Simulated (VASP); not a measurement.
These are PBEsol GGA with spin-orbit coupling, VASP's PBE PAW potentials (set 64) (plane waves; VASP) values and carry that method's errors.

VASP input:

**KPOINTS_OPT**
```
k-points along high-symmetry lines
8
Line-mode
Reciprocal
  0.000000   0.000000   0.000000 ! GAMMA
 -0.500000  -0.500000   0.000000 ! X

 -0.500000  -0.500000   0.000000 ! X
 -0.375000  -0.375000   0.250000 ! U

 -0.375000  -0.000000   0.375000 ! K
  0.000000   0.000000   0.000000 ! GAMMA

  0.000000   0.000000   0.000000 ! GAMMA
 -0.000000  -0.000000   0.500000 ! L

 -0.000000  -0.000000   0.500000 ! L
 -0.500000  -0.250000   0.250000 ! W

 -0.500000  -0.250000   0.250000 ! W
 -0.500000  -0.500000   0.000000 ! X
```

File POSCAR:
```
HgS
1
    0.0000000000     2.9439770387     2.9439770387
    2.9439770387     0.0000000000     2.9439770387
    2.9439770387     2.9439770387     0.0000000000
Hg S
1 1
Direct
  0.0000000000   0.0000000000   0.0000000000
  0.2500000000   0.2500000000   0.2500000000
```

**INCAR**
```
# general
SYSTEM    =HgS
PREC      =Accurate
ENCUT     =400
LREAL     =.FALSE.
LASPH     =.TRUE.

# electronic loop
EDIFF     =1E-6
NELM      =100
ALGO      =Normal
LMAXMIX   =6

# smearing
ISMEAR    =0
SIGMA     =0.05

# functional
GGA       =PS
GGA_COMPAT=.FALSE.

# spin
MAGMOM    =6*0
LSORBIT   =.TRUE.

# output
LWAVE     =.FALSE.
LCHARG    =.FALSE.
```

KPOINTS:
```
kpoints
0
Gamma
  10 10 10
0 0 0
```

POTCAR, in this order: Hg S (PBE.64 set). Program: vasp_ncl.

Output

OSZICAR:
```
       N       E                     dE             d eps       ncg     rms          rms(c)
DAV:   1     0.109068196824E+03    0.10907E+03   -0.74222E+03  3812   0.102E+03
DAV:   2    -0.232113308371E+00   -0.10930E+03   -0.10511E+03  4234   0.281E+02
DAV:   3    -0.590586811449E+01   -0.56738E+01   -0.56275E+01  4430   0.636E+01
DAV:   4    -0.596716896913E+01   -0.61301E-01   -0.61223E-01  4272   0.665E+00
DAV:   5    -0.596813012408E+01   -0.96115E-03   -0.96108E-03  4466   0.838E-01    0.122E+01
DAV:   6    -0.556692939884E+01    0.40120E+00   -0.74628E-01  5030   0.153E+01    0.881E+00
DAV:   7    -0.556700253846E+01   -0.73140E-04   -0.29469E-01  3958   0.429E+00    0.418E+00
DAV:   8    -0.556134374770E+01    0.56588E-02   -0.25546E-02  4040   0.230E+00    0.158E+00
DAV:   9    -0.556134409890E+01   -0.35120E-06   -0.26041E-03  4258   0.375E-01    0.184E-01
DAV:  10    -0.556111799614E+01    0.22610E-03   -0.11983E-03  4678   0.588E-01    0.639E-02
DAV:  11    -0.556113398638E+01   -0.15990E-04   -0.18970E-04  3980   0.150E-01    0.508E-02
DAV:  12    -0.556113666549E+01   -0.26791E-05   -0.22852E-05  4186   0.498E-02    0.294E-02
DAV:  13    -0.556113786234E+01   -0.11969E-05   -0.81997E-06  3896   0.291E-02    0.166E-02
DAV:  14    -0.556113759196E+01    0.27038E-06   -0.12868E-06  2370   0.149E-02
   1 F= -.55611376E+01 E0= -.55611229E+01  d E =-.294547E-04  mag=     0.0000     0.0000    -0.0000
       N       E                     dE             ncg
```

File OUTCAR:
```
------------------------ aborting loop because EDIFF is reached ----------------------------------------
  FORCE on cell =-STRESS in cart. coord.  units (eV):
  Direction    XX          YY          ZZ          XY          YZ          ZX
  --------------------------------------------------------------------------------------
  Total       -0.1482166     -0.1482166     -0.1482166      0.0000000      0.0000000      0.0000000
  in kB       -4.6534407     -4.6534407     -4.6534407      0.0000000      0.0000000      0.0000000
  external PRESSURE =      -4.6534407 kB  Pullay stress =       0.0000000 kB
  volume of cell :       51.03
      direct lattice vectors                 reciprocal lattice vectors
     0.000000000  2.943977039  2.943977039    -0.169838281  0.169838281  0.169838281
     2.943977039  0.000000000  2.943977039     0.169838281 -0.169838281  0.169838281
     2.943977039  2.943977039  0.000000000     0.169838281  0.169838281 -0.169838281
  FREE ENERGIE OF THE ION-ELECTRON SYSTEM (eV)
  ---------------------------------------------------
  free  energy   TOTEN  =        -5.5611375920 eV

  energy  without entropy=       -5.5611081372  energy(sigma->0) =       -5.56112286

 Ion:    1  E_soc:     -0.5702700

 Ion:    2  E_soc:     -0.0026327
```
(Selected blocks of OUTCAR.)

The compound is HgS in the zinc blende structure, metacinnabar; cinnabar is the stable form. It was relaxed first.
